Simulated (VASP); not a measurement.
# TiAs (Pm-3m) in VASP: notebook

TiAs is run at these levels: PBE; tasks: single point.

Everything below comes from runs of VASP 6.6.1. Logs are shortened: lines on timing, memory, paths and dates and some standing lists are left out, and cuts for length are marked.

## (1) The cell of the first run

It takes space group Pm-3m (No. 221, cubic). Conventional cell: a = 3.195 Å, b = 3.195 Å, c = 3.195 Å, α = 90.00°, β = 90.00°, γ = 90.00°. Within 3.6 Å of Ti (site symmetry m-3m) lie 8 As at 2.77 Å and 6 Ti at 3.19 Å. As (site symmetry m-3m) has 8 Ti at 2.77 Å and 6 As at 3.19 Å within 3.6 Å.

## (2) Single point, PBE

INCAR

```
ALGO = Normal ; EDIFF = 1E-6
ENCUT = 500 ; GGA = PE
GGA_COMPAT = F ; ISIF = 2
ISMEAR = -1 ; LASPH = T
LCHARG = F ; LREAL = F
LWAVE = F ; NBANDS = 16
NELM = 120 ; PREC = Accurate
SIGMA = 0.05
```

KPOINTS

```
k-points
0
Gamma
  8 8 8
```

POSCAR

```
TiAs
1.0
    3.1946100000      0.0000000000      0.0000000000
    0.0000000000      3.1946100000      0.0000000000
    0.0000000000      0.0000000000      3.1946100000
Ti As
1 1
Direct
    0.5000000000      0.5000000000      0.5000000000
    0.0000000000      0.0000000000      0.0000000000
```

Potentials or basis: VASP PAW PBE potentials, release 64 (Ti_sv, As).

Command:

```console
cat potpaw_PBE.64/Ti_sv/POTCAR potpaw_PBE.64/As/POTCAR > POTCAR
mpirun -np 1 vasp_std > vasp.out
```

OUTCAR:

```text
EDIFF = 1E-6
   ENCUT = 500
   GGA = PE
   ISIF = 2
   ISMEAR = -1
   LASPH = T
   LREAL = F
   NELM = 120
   PREC = Accurate

 ion  position               nearest neighbor table
   1  0.500  0.500  0.500-   2 2.77   2 2.77   2 2.77   2 2.77   2 2.77   2 2.77   2 2.77   2 2.77

   2  0.000  0.000  0.000-   1 2.77   1 2.77   1 2.77   1 2.77   1 2.77   1 2.77   1 2.77   1 2.77

  LATTYP: Found a simple cubic cell.
 ALAT       =     3.1946100000

  Lattice vectors:

 A1 = (   3.1946100000,   0.0000000000,   0.0000000000)
 A2 = (   0.0000000000,   3.1946100000,   0.0000000000)
 A3 = (   0.0000000000,   0.0000000000,   3.1946100000)

Analysis of symmetry for initial positions (statically):
=====================================================================
 Subroutine PRICEL returns:
 Original cell was already a primitive cell.

 Routine SETGRP: Setting up the symmetry group for a
 simple cubic supercell.

 Subroutine GETGRP returns: Found 48 space group operations
 (whereof 48 operations were pure point group operations)
 out of a pool of 48 trial point group operations.

The static configuration has the point symmetry O_h .

Analysis of symmetry for dynamics (positions and initial velocities):
=====================================================================
 Subroutine PRICEL returns:
 Original cell was already a primitive cell.

 Routine SETGRP: Setting up the symmetry group for a
 simple cubic supercell.

 Subroutine GETGRP returns: Found 48 space group operations
 (whereof 48 operations were pure point group operations)
 out of a pool of 48 trial point group operations.

The dynamic configuration has the point symmetry O_h .

 Subroutine INISYM returns: Found 48 space group operations
 (whereof 48 operations are pure point group operations),
 and found     1 'primitive' translations

----------------------------------------------------------------------------------------

                                     Primitive cell

  volume of cell :      32.6027

  direct lattice vectors                    reciprocal lattice vectors
     3.194610000  0.000000000  0.000000000     0.313027255  0.000000000  0.000000000
     0.000000000  3.194610000  0.000000000     0.000000000  0.313027255  0.000000000
     0.000000000  0.000000000  3.194610000     0.000000000  0.000000000  0.313027255

  length of vectors
     3.194610000  3.194610000  3.194610000     0.313027255  0.313027255  0.313027255

  position of ions in fractional coordinates (direct lattice)
     0.500000000  0.500000000  0.500000000
     0.000000000  0.000000000  0.000000000

  ion indices of the primitive-cell ions
   primitive index   ion index
                 1           1
                 2           2

----------------------------------------------------------------------------------------

 KPOINTS: k-points

Automatic generation of k-mesh.
 Grid dimensions read from file:
 generate k-points for:    8    8    8

 Generating k-lattice:

  Cartesian coordinates                     Fractional coordinates (reciprocal lattice)
     0.039128407  0.000000000  0.000000000     0.125000000  0.000000000  0.000000000
     0.000000000  0.039128407  0.000000000     0.000000000  0.125000000  0.000000000
     0.000000000  0.000000000  0.039128407     0.000000000  0.000000000  0.125000000

  Length of vectors
     0.039128407  0.039128407  0.039128407

  Shift w.r.t. Gamma in fractional coordinates (k-lattice)
     0.000000000  0.000000000  0.000000000

 Subroutine IBZKPT returns following result:
 ===========================================

 Found     35 irreducible k-points:

 Following reciprocal coordinates:
            Coordinates               Weight
  0.000000  0.000000  0.000000      1.000000
  0.125000  0.000000  0.000000      6.000000
  0.250000  0.000000  0.000000      6.000000
  0.375000  0.000000  0.000000      6.000000
  0.500000  0.000000  0.000000      3.000000
  0.125000  0.125000  0.000000     12.000000
[... 16 lines left out ...]
  0.375000  0.375000  0.125000     24.000000
  0.500000  0.375000  0.125000     24.000000
 [... further k-points ...]
   k-points           NKPTS =     35   k-points in BZ     NKDIM =     35   number of bands    NBANDS=     16
   number of dos      NEDOS =    301   number of ions     NIONS =      2
   total plane-waves  NPLWV =  13824
   dimension x,y,z NGX =    24 NGY =   24 NGZ =   24
   dimension x,y,z NGXF=    48 NGYF=   48 NGZF=   48
   ions per type =               1   1
   NGX,Y,Z   is equivalent  to a cutoff of  12.49, 12.49, 12.49 a.u.
   NGXF,Y,Z  is equivalent  to a cutoff of  24.98, 24.98, 24.98 a.u.
 SYSTEM =  unknown system
   PREC   = accura    normal or accurate (medium, high low for compatibility)
   ISTART =      0    job   : 0-new  1-cont  2-samecut
   ICHARG =      2    charge: 1-file 2-atom 10-const
   ISPIN  =      1    spin polarized calculation?
   LNONCOLLINEAR =      F non collinear calculations
   LSORBIT =      F    spin-orbit coupling
   LASPH  =      T    aspherical Exc in radial PAW
   ENCUT  =  500.0 eV  36.75 Ry    6.06 a.u.   5.82  5.82  5.82*2*pi/ulx,y,z
   NELM   =    120;   NELMIN=  2; NELMDL= -5     # of ELM steps
   EDIFF  = 0.1E-05   stopping-criterion for ELM
   LREAL  =      F    real-space projection
   EDIFFG = 0.1E-04   stopping-criterion for IOM
   NSW    =      0    number of steps for IOM
   IBRION =     -1    ionic relax: 0-MD 1-quasi-New 2-CG
   NFREE  =      0    steps in history (QN), initial steepest desc. (CG)
   ISIF   =      2    stress and relaxation
   ISYM   =      2    0-nonsym 1-usesym 2-fastsym
   POTIM  = 0.5000    time-step for ionic-motion
   TEBEG  =    0.0;   TEEND  =   0.0 temperature during run
   PSTRESS=    0.0 pullay stress
   NELECT =      17.0000    total number of electrons
   NUPDOWN=      -1.0000    fix difference up-down
   EMIN   =  10.00;   EMAX   =-10.00  energy-range for DOS
   EFERMI =   0.00;   METHOD = LEGACY
   ISMEAR =    -1;   SIGMA  =   0.05  broadening in eV -4-tet -1-fermi 0-gaus
   EFERMI_NEDOS =   21; number of points for ismear=-14 and -15
   IALGO  =     38    algorithm
   IMIX   =      4    mixing-type and parameters
     AMIX     =   0.40;   BMIX     =  1.00
     AMIX_MAG =   1.60;   BMIX_MAG =  1.00
  volume/ion in A,a.u.               =      16.30       110.01
  Fermi-wavevector in a.u.,A,eV,Ry     =   1.317670  2.490035 23.623169  1.736254
  Thomas-Fermi vector in A             =   2.447694
   LORBIT       =      0    0 simple, 1 ext, 2 COOP (PROOUT), +10 PAW based schemes
   GGA     = PE    functional components
   LHFCALC =     F    Hartree Fock is set to
   AEXX    =    0.0000 exact exchange contribution
   IVDW    =     0    specifies the selected vdW correction
   LEPSILON=     F    determine dielectric tensor
   LRPA    =     F    only Hartree local field effects (RPA)
 non-spin polarized calculation
  energy-cutoff  :      500.00
  volume of cell :       32.60
 maximum number of plane-waves:       852
 NGX is ok and might be reduce to    24
   NGX = 11   NGY = 11   NGZ = 11

 number of electron      16.9999996 magnetization

 Free energy of the ion-electron system (eV)
  ---------------------------------------------------
  ext. energy  EPLUGINS =         0.00000000
  ---------------------------------------------------
  free energy    TOTEN  =       -13.65757128 eV

  energy without entropy =      -13.63820543  energy(sigma->0) =      -13.64788835

 E-fermi :   8.5374     XC(G=0): -11.6049

 val. band max:        8.4778354669   @ k =   0.3750   0.2500   0.1250
 cond. band min:       8.5433596301   @ k =   0.5000   0.3750   0.1250
 fundamental gap:      0.0655241632
 Fermi energy:         8.5374366017

 k-point     1 :       0.0000    0.0000    0.0000
  band No.  band energies     occupation
      1     -48.3533      2.00000
      2     -24.5585      2.00000
      3     -24.5585      2.00000
      4     -24.5585      2.00000
      5      -4.7629      2.00000
      6       7.2804      2.00000
[... 8 lines left out ...]
     15      17.6733      0.00000
     16      17.6733      0.00000

 k-point     2 :       0.1250    0.0000    0.0000
  band No.  band energies     occupation
      1     -48.3512      2.00000
      2     -24.5831      2.00000
      3     -24.5561      2.00000
      4     -24.5561      2.00000
      5      -4.5606      2.00000
      6       6.4202      2.00000
[... 8 lines left out ...]
     15      17.3759      0.00000
     16      18.4781      0.00000

 k-point     3 :       0.2500    0.0000    0.0000
  band No.  band energies     occupation
      1     -48.3463      2.00000
      2     -24.6423      2.00000
      3     -24.5503      2.00000
      4     -24.5503      2.00000
      5      -3.9937      2.00000
      6       4.4719      2.00000
[... 8 lines left out ...]
     15      16.6415      0.00000
     16      20.8038      0.00000

 k-point     4 :       0.3750    0.0000    0.0000
  band No.  band energies     occupation
      1     -48.3414      2.00000
      2     -24.7009      2.00000
      3     -24.5445      2.00000
      4     -24.5445      2.00000
      5      -3.2346      2.00000
      6       2.6726      2.00000
[... 8 lines left out ...]
     15      15.8872      0.00000
     16      19.1612      0.00000

 k-point     5 :       0.5000    0.0000    0.0000
  band No.  band energies     occupation
      1     -48.3393      2.00000
      2     -24.7250      2.00000
      3     -24.5421      2.00000
      4     -24.5421      2.00000
      5      -2.8028      2.00000
      6       1.8742      2.00000
[... 8 lines left out ...]
     15      15.7396      0.00000
     16      18.1829      0.00000

 k-point     6 :       0.1250    0.1250    0.0000
  band No.  band energies     occupation
      1     -48.3492      2.00000
      2     -24.5821      2.00000
      3     -24.5789      2.00000
      4     -24.5537      2.00000
      5      -4.3650      2.00000
      6       6.4543      2.00000
[... 8 lines left out ...]
     15      17.8814      0.00000
     16      18.5968      0.00000

 k-point     7 :       0.2500    0.1250    0.0000
  band No.  band energies     occupation
      1     -48.3443      2.00000
      2     -24.6392      2.00000
      3     -24.5741      2.00000
      4     -24.5481      2.00000
      5      -3.8192      2.00000
      6       4.6188      2.00000
[... 8 lines left out ...]
     15      17.8154      0.00000
     16      19.4049      0.00000

 k-point     8 :       0.3750    0.1250    0.0000
  band No.  band energies     occupation
      1     -48.3394      2.00000
      2     -24.6972      2.00000
      3     -24.5678      2.00000
      4     -24.5425      2.00000
      5      -3.0952      2.00000
      6       2.8742      2.00000
[... 8 lines left out ...]
     15      17.3762      0.00000
     16      17.7698      0.00000

 k-point     9 :       0.5000    0.1250    0.0000
  band No.  band energies     occupation
      1     -48.3373      2.00000
      2     -24.7210      2.00000
      3     -24.5652      2.00000
      4     -24.5402      2.00000
      5      -2.6902      2.00000
      6       2.1095      2.00000
[... 8 lines left out ...]
     15      16.3354      0.00000
     16      17.7893      0.00000
[... 172 lines left out ...]
 k-point    19 :       0.5000    0.1250    0.1250
  band No.  band energies     occupation
      1     -48.3354      2.00000
      2     -24.7171      2.00000
      3     -24.5644      2.00000
      4     -24.5615      2.00000
      5      -2.5697      2.00000
      6       2.3275      2.00000
[... 8 lines left out ...]
     15      17.3949      0.00000
     16      17.7934      0.00000

 k-point    20 :       0.2500    0.2500    0.1250
  band No.  band energies     occupation
      1     -48.3374      2.00000
      2     -24.6317      2.00000
      3     -24.6253      2.00000
      4     -24.5658      2.00000
      5      -3.1750      2.00000
      6       5.0074      2.00000
[... 8 lines left out ...]
     15      18.6320      0.00000
     16      19.3284      0.00000

 k-point    21 :       0.3750    0.2500    0.1250
  band No.  band energies     occupation
      1     -48.3326      2.00000
      2     -24.6847      2.00000
      3     -24.6208      2.00000
      4     -24.5601      2.00000
      5      -2.5670      2.00000
      6       3.5835      2.00000
[... 8 lines left out ...]
     15      17.9303      0.00000
     16      18.6001      0.00000

 k-point    22 :       0.5000    0.2500    0.1250
  band No.  band energies     occupation
      1     -48.3306      2.00000
      2     -24.7077      2.00000
      3     -24.6178      2.00000
      4     -24.5577      2.00000
      5      -2.2431      2.00000
      6       2.9268      2.00000
[... 8 lines left out ...]
     15      17.7673      0.00000
     16      17.9357      0.00000

 k-point    23 :       0.3750    0.3750    0.1250
  band No.  band energies     occupation
      1     -48.3278      2.00000
      2     -24.6772      2.00000
      3     -24.6742      2.00000
      4     -24.5547      2.00000
      5      -2.0875      2.00000
      6       4.0855      2.00000
[... 8 lines left out ...]
     15      17.8788      0.00000
     16      19.0004      0.00000

 k-point    24 :       0.5000    0.3750    0.1250
  band No.  band energies     occupation
      1     -48.3258      2.00000
      2     -24.6983      2.00000
      3     -24.6720      2.00000
      4     -24.5524      2.00000
      5      -1.8442      2.00000
      6       3.7036      2.00000
[... 8 lines left out ...]
     15      18.2390      0.00000
     16      18.3108      0.00000

 [... further k-points ...]

------------------------ aborting loop because EDIFF is reached ----------------------------------------

  FORCE on cell =-STRESS in cart. coord.  units (eV):
  Direction    XX          YY          ZZ          XY          YZ          ZX
  --------------------------------------------------------------------------------------
  -------------------------------------------------------------------------------------
  Total       -0.0079313     -0.0079313     -0.0079313     -0.0000000     -0.0000000      0.0000000
  in kB       -0.3897625     -0.3897625     -0.3897625     -0.0000000     -0.0000000      0.0000000
  external PRESSURE =      -0.3897625 kB  Pullay stress =       0.0000000 kB

 VOLUME and BASIS-vectors are now :
 -----------------------------------------------------------------------------
  energy-cutoff  :      500.00
  volume of cell :       32.60
      direct lattice vectors                 reciprocal lattice vectors
     3.194610000  0.000000000  0.000000000     0.313027255  0.000000000  0.000000000
     0.000000000  3.194610000  0.000000000     0.000000000  0.313027255  0.000000000
     0.000000000  0.000000000  3.194610000     0.000000000  0.000000000  0.313027255

 POSITION                                       TOTAL-FORCE (eV/Angst)
 -----------------------------------------------------------------------------------
      1.59730      1.59730      1.59730         0.000000      0.000000      0.000000
      0.00000      0.00000      0.00000         0.000000      0.000000      0.000000
 -----------------------------------------------------------------------------------
    total drift:                                0.000000      0.000000     -0.000000

  FREE ENERGIE OF THE ION-ELECTRON SYSTEM (eV)
  ---------------------------------------------------
  free  energy   TOTEN  =       -13.6575712794 eV

  energy  without entropy=      -13.6382054294  energy(sigma->0) =      -13.64788835
```

It took 28 s on 1 thread of Intel Xeon 8259CL, shared host; peak memory 0.15 GiB.

What came out:

| Quantity | Value |
| --- | --- |
| Free energy | -13.6576 eV |
| Pressure | 0.0 GPa |

[end of part 1 of 2]
